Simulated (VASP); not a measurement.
Level of theory: PBE GGA, VASP's PBE PAW potentials (set 64) (plane waves; VASP 6.6.1).

A VASP calculation is set up with these files.

INCAR:
```
# general
SYSTEM    =  MgO
PREC      =  Accurate
ENCUT     =  520
LREAL     =  .False.
LASPH     =  .True.

# electronic loop
EDIFF     =  1E-8
NELM      =  100
ALGO      =  Normal

# smearing
ISMEAR    =  0
SIGMA     =  0.01

# functional
GGA       =  PE

# output
LWAVE     =  .False.
LCHARG    =  .False.

# other
LEPSILON  =  .True.
```

### KPOINTS
```
K-points
0
gamma
  11 11 11
```

**POSCAR**
```
MgO
1
    0.0000000000     2.1513895196     2.1513895196
    2.1513895196     0.0000000000     2.1513895196
    2.1513895196     2.1513895196     0.0000000000
Mg O
1 1
Direct
  0.0000000000   0.0000000000   0.0000000000
  0.5000000000   0.5000000000   0.5000000000
```

POTCAR, in this order: Mg O (PBE.64 set). Program: vasp_std.

Problem. What will the output report for the number of irreducible k-points (NKPTS), largest plane-wave count, number of space-group operations, FFT grid (NGX, NGY, NGZ)?

Solution. 
```yaml
number of irreducible k-points (NKPTS): 56
largest_plane_wave_count: 550
number_of_space_group_operations: 48
FFT grid (NGX, NGY, NGZ): 24 × 24 × 24
```

The compound is MgO in the rock salt structure. This cell is one point of a volume scan, at 1.04 of the reference volume.
